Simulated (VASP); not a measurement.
# A VASP study of FeGe2 (PBEsol + U): structure first, properties next, part 11 of 13

Wanted: the relaxed cell of FeGe2 and its properties. The start is a computed cell from the Materials Project.

VASP 6.6.1, plane waves and PAW; the level of theory is named at each step.

Still holding for the runs below: The magnetic order is the lowest of the few collinear ones that converged above; longer or canted patterns were not tried. The cell is doubled for it, so bands and modes from the zone boundary of the chemical cell fold onto Γ and the labels are those of the larger cell. The k-mesh is coarse for a metal. A U on the itinerant d states of such a compound is hard to justify; it moves the bands at the Fermi level and favours large moments.

So far. Step 11 (Band structure (PBEsol + U)): There is no gap at this level. Step 12 (Total and projected DOS (PBEsol + U)): The finer mesh and the other smearing move the Fermi level by -0.02 eV from the 5×4×4 run, a small shift, which tests the Fermi level alone. Of the states within 0.3 eV of the Fermi level, the largest shares in the PAW spheres are Fe d 32 %, Ge p 25 % and Ge s 8 %. The rest lies in smaller channels or between the spheres. The relaxed cell has a = 6.058, c = 4.967 Å (conventional setting).

## (13) Field gradients at the nuclei (PBEsol + U)

Level of this step: PBEsol, DFT+U (Fe d 5 eV), spin-polarised from an antiferromagnetic start; plane waves and PAW (Fe, Ge_d) (VASP).

Field gradients probe how far the charge around each nucleus departs from cubic symmetry; LASPH keeps the non-spherical terms inside the spheres.

The input, INCAR:

```
SYSTEM = FeGe2
PREC = Accurate
ENCUT = 410
EDIFF = 1E-07
NELM = 100
ISMEAR = 0
SIGMA = 0.05
LREAL = .FALSE.
ALGO = Normal
GGA = PS
NBANDS = 95
ISPIN = 2
MAGMOM = 2.891 -2.891 2.891 -2.891 0 0 0 0 0 0 0 0
LDAU = .TRUE.
LDAUTYPE = 2
LDAUL = 2 -1
LDAUU = 5 0
LDAUJ = 0 0
LDAUPRINT = 1
LASPH = .TRUE.
LMAXMIX = 4
LORBIT = 11
LWAVE = .FALSE.
LCHARG = .FALSE.
KPAR = 8
LEFG = .TRUE.
```

The input, POSCAR:

```
FeGe2
1.0
    0.0000000000      0.0000000000      4.9670137508
    0.0000000000      6.0584585696      0.0000000000
   -6.0584585696      0.0000000000      0.0000000000
Fe Ge
4 8
Direct
    0.7500000000      0.0000000000      0.0000000000
    0.2500000000      0.5000000000      0.5000000000
    0.2500000000      0.0000000000      0.0000000000
    0.7500000000      0.5000000000      0.5000000000
    0.0000000000      0.1537913001      0.3462086999
    0.5000000000      0.6537913001      0.8462086999
    0.0000000000      0.3462086999      0.8462086999
    0.5000000000      0.8462086999      0.3462086999
    0.5000000000      0.1537913001      0.6537913001
    0.0000000000      0.6537913001      0.1537913001
    0.5000000000      0.3462086999      0.1537913001
    0.0000000000      0.8462086999      0.6537913001
```

The input, KPOINTS:

```
Automatic mesh
0
Gamma
5 4 4
0 0 0
```

PAW data sets: Fe and Ge_d (PBE family, release 64).

Command:

```
$ mpirun -np 8 vasp_std
```

What it wrote:

```text
[... set-up lines as in an earlier step ...]
 entering main loop
       N       E                     dE             d eps       ncg     rms          rms(c)
DAV:   1     0.167685084978E+04    0.16769E+04   -0.47526E+04  8043   0.365E+03
DAV:   2     0.338558402406E+03   -0.13383E+04   -0.12568E+04  6840   0.962E+02
DAV:   3    -0.221461041932E+02   -0.36070E+03   -0.33536E+03  6840   0.263E+02
DAV:   4    -0.623486327227E+02   -0.40203E+02   -0.38232E+02  7732   0.950E+01
DAV:   5    -0.639337327189E+02   -0.15851E+01   -0.15610E+01  7756   0.220E+01    0.274E+01
DAV:   6    -0.709147343575E+02   -0.69810E+01   -0.56154E+01  7763   0.712E+01    0.455E+01
DAV:   7    -0.597773917257E+02    0.11137E+02   -0.27239E+01  7514   0.524E+01    0.919E+00
DAV:   8    -0.603645939493E+02   -0.58720E+00   -0.36010E+00  8522   0.851E+00    0.564E+00
DAV:   9    -0.605164548981E+02   -0.15186E+00   -0.59521E-01  9116   0.587E+00    0.230E+00
DAV:  10    -0.606097530522E+02   -0.93298E-01   -0.17860E-01  8328   0.227E+00    0.131E+00
DAV:  11    -0.606879759904E+02   -0.78223E-01   -0.79605E-02  8338   0.139E+00    0.693E-01
DAV:  12    -0.607324789628E+02   -0.44503E-01   -0.37950E-02  8394   0.738E-01    0.462E-01
DAV:  13    -0.607453562721E+02   -0.12877E-01   -0.19260E-02  8031   0.543E-01    0.303E-01
DAV:  14    -0.607489061420E+02   -0.35499E-02   -0.89172E-03  8352   0.401E-01    0.125E-01
DAV:  15    -0.607492192084E+02   -0.31307E-03   -0.25307E-03  7575   0.214E-01    0.996E-02
DAV:  16    -0.607492521527E+02   -0.32944E-04   -0.99270E-05  8257   0.475E-02    0.519E-02
DAV:  17    -0.607492823910E+02   -0.30238E-04   -0.72706E-05  9271   0.404E-02    0.219E-02
DAV:  18    -0.607492888705E+02   -0.64796E-05   -0.29896E-05  7648   0.243E-02    0.138E-02
DAV:  19    -0.607492907199E+02   -0.18494E-05   -0.16123E-06  6660   0.553E-03    0.643E-03
DAV:  20    -0.607492915458E+02   -0.82589E-06   -0.61977E-07  6809   0.327E-03    0.175E-03
DAV:  21    -0.607492917203E+02   -0.17446E-06   -0.20937E-07  5093   0.192E-03    0.753E-04
DAV:  22    -0.607492917293E+02   -0.89894E-08   -0.39601E-08  4190   0.955E-04
ion   1
     0.0000000    -0.0000000     0.0000000    -4.3982307    -0.0000000     0.0000000
     0.0000445    -0.0000000     0.0000000    -4.3982306    -0.0000000     0.0000000
     0.0000605    -0.0000000     0.0000000    -4.3982306    -0.0000000     0.0000000
     0.0000823    -0.0000000     0.0000000    -4.3982305    -0.0000000     0.0000000
     0.0001120    -0.0000000     0.0000000    -4.3982303    -0.0000000     0.0000000

     0.0000000    -0.0000000     0.0000000     5.8415090    -0.0000000    -0.0000000
     0.0000445    -0.0000000     0.0000000     5.8410820    -0.0000000    -0.0000000
     0.0000605    -0.0000000     0.0000000     5.8408470    -0.0000000    -0.0000000
     0.0000823    -0.0000000     0.0000000     5.8404700    -0.0000000    -0.0000000
     0.0001120    -0.0000000     0.0000000     5.8398688    -0.0000000    -0.0000000

ion   2
     0.0000000     0.0000000    -0.0000000    -4.3982307    -0.0000000    -0.0000000
     0.0000445     0.0000000    -0.0000000    -4.3982306    -0.0000000    -0.0000000
     0.0000605     0.0000000    -0.0000000    -4.3982306    -0.0000000    -0.0000000
     0.0000823     0.0000000    -0.0000000    -4.3982305    -0.0000000    -0.0000000
     0.0001120     0.0000000    -0.0000000    -4.3982303    -0.0000000    -0.0000000

     0.0000000     0.0000000    -0.0000000     5.8415090    -0.0000000    -0.0000000
     0.0000445     0.0000000    -0.0000000     5.8410820    -0.0000000    -0.0000000
     0.0000605     0.0000000    -0.0000000     5.8408470    -0.0000000    -0.0000000
     0.0000823     0.0000000    -0.0000000     5.8404700    -0.0000000    -0.0000000
     0.0001120     0.0000000    -0.0000000     5.8398688    -0.0000000    -0.0000000

ion   3
     0.0000000     0.0000000    -0.0000000    -4.3982307     0.0000000    -0.0000000
     0.0000445     0.0000000    -0.0000000    -4.3982306     0.0000000    -0.0000000
     0.0000605     0.0000000    -0.0000000    -4.3982306     0.0000000    -0.0000000
     0.0000823     0.0000000    -0.0000000    -4.3982305     0.0000000    -0.0000000
     0.0001120     0.0000000    -0.0000000    -4.3982303     0.0000000    -0.0000000

     0.0000000     0.0000000    -0.0000000     5.8415090     0.0000000    -0.0000000
     0.0000445     0.0000000    -0.0000000     5.8410820     0.0000000    -0.0000000
     0.0000605     0.0000000    -0.0000000     5.8408470     0.0000000    -0.0000000
     0.0000823     0.0000000    -0.0000000     5.8404700     0.0000000    -0.0000000
     0.0001120     0.0000000    -0.0000000     5.8398688     0.0000000    -0.0000000

ion   4
     0.0000000     0.0000000    -0.0000000    -4.3982307    -0.0000000    -0.0000000
     0.0000445     0.0000000    -0.0000000    -4.3982306    -0.0000000    -0.0000000
     0.0000605     0.0000000    -0.0000000    -4.3982306    -0.0000000    -0.0000000
     0.0000823     0.0000000    -0.0000000    -4.3982305    -0.0000000    -0.0000000
     0.0001120     0.0000000    -0.0000000    -4.3982303    -0.0000000    -0.0000000

     0.0000000     0.0000000    -0.0000000     5.8415090    -0.0000000    -0.0000000
     0.0000445     0.0000000    -0.0000000     5.8410820    -0.0000000    -0.0000000
     0.0000605     0.0000000    -0.0000000     5.8408470    -0.0000000    -0.0000000
     0.0000823     0.0000000    -0.0000000     5.8404700    -0.0000000    -0.0000000
     0.0001120     0.0000000    -0.0000000     5.8398688    -0.0000000    -0.0000000

ion   5
     0.0000000    -0.0964073     0.0000000    -0.2568546    -0.0000000    -0.0000000
     0.0000487    -0.0964073     0.0000000    -0.2568547    -0.0000000    -0.0000000
     0.0000636    -0.0964073     0.0000000    -0.2568547    -0.0000000    -0.0000000
     0.0000831    -0.0964074     0.0000000    -0.2568547    -0.0000000    -0.0000000
     0.0001085    -0.0964074     0.0000000    -0.2568547    -0.0000000    -0.0000000

     0.0000000   -33.9406689    -0.0000000   -56.7993356     0.0000000    -0.0000000
     0.0000487   -33.9394157    -0.0000000   -56.7973433     0.0000000    -0.0000000
     0.0000636   -33.9388293    -0.0000000   -56.7964154     0.0000000    -0.0000000
     0.0000831   -33.9379455    -0.0000000   -56.7950187     0.0000000    -0.0000000
     0.0001085   -33.9366204    -0.0000000   -56.7929277     0.0000000    -0.0000000

ion   6
     0.0000000    -0.0964073     0.0000000    -0.2568546    -0.0000000     0.0000000
     0.0000487    -0.0964073     0.0000000    -0.2568547    -0.0000000     0.0000000
     0.0000636    -0.0964073     0.0000000    -0.2568547    -0.0000000     0.0000000
     0.0000831    -0.0964074     0.0000000    -0.2568547    -0.0000000     0.0000000
     0.0001085    -0.0964074     0.0000000    -0.2568547    -0.0000000     0.0000000

     0.0000000   -33.9406689     0.0000000   -56.7993356    -0.0000000     0.0000000
     0.0000487   -33.9394157     0.0000000   -56.7973433    -0.0000000     0.0000000
     0.0000636   -33.9388293     0.0000000   -56.7964154    -0.0000000     0.0000000
     0.0000831   -33.9379455     0.0000000   -56.7950187    -0.0000000     0.0000000
     0.0001085   -33.9366204     0.0000000   -56.7929277    -0.0000000     0.0000000

ion   7
     0.0000000     0.0964073    -0.0000000    -0.2568546     0.0000000    -0.0000000
     0.0000487     0.0964073    -0.0000000    -0.2568547     0.0000000    -0.0000000
     0.0000636     0.0964073    -0.0000000    -0.2568547     0.0000000    -0.0000000
     0.0000831     0.0964074    -0.0000000    -0.2568547     0.0000000    -0.0000000
     0.0001085     0.0964074    -0.0000000    -0.2568547     0.0000000    -0.0000000

     0.0000000    33.9406689     0.0000000   -56.7993356    -0.0000000    -0.0000000
     0.0000487    33.9394157     0.0000000   -56.7973433    -0.0000000    -0.0000000
     0.0000636    33.9388293     0.0000000   -56.7964154    -0.0000000    -0.0000000
     0.0000831    33.9379455     0.0000000   -56.7950187    -0.0000000    -0.0000000
     0.0001085    33.9366204     0.0000000   -56.7929277    -0.0000000    -0.0000000

ion   8
     0.0000000     0.0964073     0.0000000    -0.2568546    -0.0000000    -0.0000000
     0.0000487     0.0964073     0.0000000    -0.2568547    -0.0000000    -0.0000000
     0.0000636     0.0964073     0.0000000    -0.2568547    -0.0000000    -0.0000000
     0.0000831     0.0964074     0.0000000    -0.2568547    -0.0000000    -0.0000000
     0.0001085     0.0964074     0.0000000    -0.2568547    -0.0000000    -0.0000000

     0.0000000    33.9406689     0.0000000   -56.7993356    -0.0000000    -0.0000000
     0.0000487    33.9394157     0.0000000   -56.7973433    -0.0000000    -0.0000000
     0.0000636    33.9388293     0.0000000   -56.7964154    -0.0000000    -0.0000000
     0.0000831    33.9379455     0.0000000   -56.7950187    -0.0000000    -0.0000000
     0.0001085    33.9366204     0.0000000   -56.7929277    -0.0000000    -0.0000000

ion   9
     0.0000000     0.0964073     0.0000000    -0.2568546     0.0000000    -0.0000000
     0.0000487     0.0964073     0.0000000    -0.2568547     0.0000000    -0.0000000
     0.0000636     0.0964073     0.0000000    -0.2568547     0.0000000    -0.0000000
     0.0000831     0.0964074     0.0000000    -0.2568547     0.0000000    -0.0000000
     0.0001085     0.0964074     0.0000000    -0.2568547     0.0000000    -0.0000000

     0.0000000    33.9406689    -0.0000000   -56.7993356    -0.0000000    -0.0000000
     0.0000487    33.9394157    -0.0000000   -56.7973433    -0.0000000    -0.0000000
     0.0000636    33.9388293    -0.0000000   -56.7964154    -0.0000000    -0.0000000
     0.0000831    33.9379455    -0.0000000   -56.7950187    -0.0000000    -0.0000000
     0.0001085    33.9366204    -0.0000000   -56.7929277    -0.0000000    -0.0000000

ion  10
     0.0000000     0.0964073     0.0000000    -0.2568546    -0.0000000    -0.0000000
     0.0000487     0.0964073     0.0000000    -0.2568547    -0.0000000    -0.0000000
     0.0000636     0.0964073     0.0000000    -0.2568547    -0.0000000    -0.0000000
     0.0000831     0.0964074     0.0000000    -0.2568547    -0.0000000    -0.0000000
     0.0001085     0.0964074     0.0000000    -0.2568547    -0.0000000    -0.0000000

     0.0000000    33.9406689     0.0000000   -56.7993356    -0.0000000    -0.0000000
     0.0000487    33.9394157     0.0000000   -56.7973433    -0.0000000    -0.0000000
     0.0000636    33.9388293     0.0000000   -56.7964154    -0.0000000    -0.0000000
     0.0000831    33.9379455     0.0000000   -56.7950187    -0.0000000    -0.0000000
     0.0001085    33.9366204     0.0000000   -56.7929277    -0.0000000    -0.0000000

ion  11
     0.0000000    -0.0964073     0.0000000    -0.2568546    -0.0000000     0.0000000
     0.0000487    -0.0964073     0.0000000    -0.2568547    -0.0000000     0.0000000
     0.0000636    -0.0964073     0.0000000    -0.2568547    -0.0000000     0.0000000
     0.0000831    -0.0964074     0.0000000    -0.2568547    -0.0000000     0.0000000
     0.0001085    -0.0964074     0.0000000    -0.2568547    -0.0000000     0.0000000

     0.0000000   -33.9406689     0.0000000   -56.7993356     0.0000000     0.0000000
     0.0000487   -33.9394157     0.0000000   -56.7973433     0.0000000     0.0000000
     0.0000636   -33.9388293     0.0000000   -56.7964154     0.0000000     0.0000000
     0.0000831   -33.9379455     0.0000000   -56.7950187     0.0000000     0.0000000
     0.0001085   -33.9366204     0.0000000   -56.7929277     0.0000000     0.0000000

ion  12
     0.0000000    -0.0964073    -0.0000000    -0.2568546    -0.0000000     0.0000000
     0.0000487    -0.0964073    -0.0000000    -0.2568547    -0.0000000     0.0000000
     0.0000636    -0.0964073    -0.0000000    -0.2568547    -0.0000000     0.0000000
     0.0000831    -0.0964074    -0.0000000    -0.2568547    -0.0000000     0.0000000
     0.0001085    -0.0964074    -0.0000000    -0.2568547    -0.0000000     0.0000000

     0.0000000   -33.9406689    -0.0000000   -56.7993356     0.0000000     0.0000000
     0.0000487   -33.9394157    -0.0000000   -56.7973433     0.0000000     0.0000000
     0.0000636   -33.9388293    -0.0000000   -56.7964154     0.0000000     0.0000000
     0.0000831   -33.9379455    -0.0000000   -56.7950187     0.0000000     0.0000000
     0.0001085   -33.9366204    -0.0000000   -56.7929277     0.0000000     0.0000000

   1 F= -.60749292E+02 E0= -.60746526E+02  d E =-.553059E-02  mag=    -0.0000
```

It took 67 s on 8 MPI ranks of Intel Xeon 6975P-C (Granite Rapids), shared host; peak memory 3.8 GiB.

(Continued in part 12 of 13.)

[Lines on the potential files, build, host, timing and source positions are cut from VASP's logs without a mark.]

[Logs are printed without paths, hosts, clocks, repeated set-up lines and the standing remarks that a program may print on its own settings, such as how far it seeks lower states.]

[Hosts, paths, dates, database ids (printed as entryN), source tags and the programs' standing remarks are cut or masked in the printed files.]

[A measured line is paired with the nearest computed mode of its activity, which favours agreement.]

[In band tables of VASP the shares of atoms and orbitals are scaled to a sum of 1 inside the atoms' spheres.]
